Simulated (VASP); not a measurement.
Input:

```xyz
8
Lattice="4.6422 0.0000 0.0000 0.0000 4.6422 0.0000 0.0000 0.0000 4.6422" Properties=species:S:1:pos:R:3 pbc="T T T"
V      1.1606     0.0000     2.3211
V      2.3211     1.1606     0.0000
V      2.3211     3.4817     0.0000
V      3.4817     0.0000     2.3211
V      0.0000     2.3211     3.4817
V      0.0000     2.3211     1.1606
Si     2.3211     2.3211     2.3211
Si     0.0000     0.0000     0.0000
```

Method: PBEsol GGA, VASP's PBE PAW potentials (set 64) (plane waves; VASP 6.6.1). Settings: 480 eV cut-off, 10×10×10 Γ-centred mesh, first-order Methfessel-Paxton smearing of 0.10 eV, potentials V_sv Si.

Each row applies one change to this cell, which was relaxed at other settings and keeps the small stress of the first row; at a fixed cut-off the stress holds a Pulay part, so it need not integrate to ΔE exactly. Stress is in GPa, positive when the cell is compressed.

```tsv
change	ΔE (meV/atom)	σxx	σyy	σzz	largest shear component, with its sign (GPa)
none	0.0	1.02	1.02	1.02	0.00
isotropic strain of +0.5 %	0.3	-2.07	-2.07	-2.07	0.00
isotropic strain of -0.5 %	3.4	4.31	4.31	4.31	0.00
isotropic strain of +1.0 %	4.1	-4.96	-4.96	-4.96	0.00
isotropic strain of -1.0 %	10.7	7.82	7.82	7.82	0.00
isotropic strain of +1.5 %	11.4	-7.66	-7.66	-7.66	0.00
isotropic strain of -1.5 %	(withheld)	(withheld)	(withheld)	(withheld)	(withheld)
isotropic strain of +2.0 %	21.9	-10.18	-10.18	-10.18	0.00
isotropic strain of -2.0 %	(withheld)	(withheld)	(withheld)	(withheld)	(withheld)
isotropic strain of +2.5 %	35.5	-12.54	-12.54	-12.54	0.00
isotropic strain of -2.5 %	57.8	19.76	19.76	19.76	0.00
isotropic strain of +3.0 %	52.0	-14.75	-14.75	-14.75	0.00
isotropic strain of -3.0 %	82.5	24.27	24.27	24.27	0.00
```

**Question.** Some entries are withheld; supply them.

**Answer.** 
- isotropic strain of -2.0 %, ΔE (meV/atom): 37.8
- isotropic strain of -2.0 %, σxx: 15.53
- isotropic strain of -2.0 %, σyy: 15.53
- isotropic strain of -2.0 %, σzz: 15.53
- isotropic strain of -2.0 %, largest shear component, with its sign (GPa): 0.00
- isotropic strain of -1.5 %, ΔE (meV/atom): 22.1
- isotropic strain of -1.5 %, σxx: 11.55
- isotropic strain of -1.5 %, σyy: 11.55
- isotropic strain of -1.5 %, σzz: 11.55
- isotropic strain of -1.5 %, largest shear component, with its sign (GPa): 0.00

Failed runs are left out, and for metals the shear rows, which the mesh's noise covers.

The compound is V3Si in the A15 structure. The run is not spin-polarised, so no magnetic state was tried.
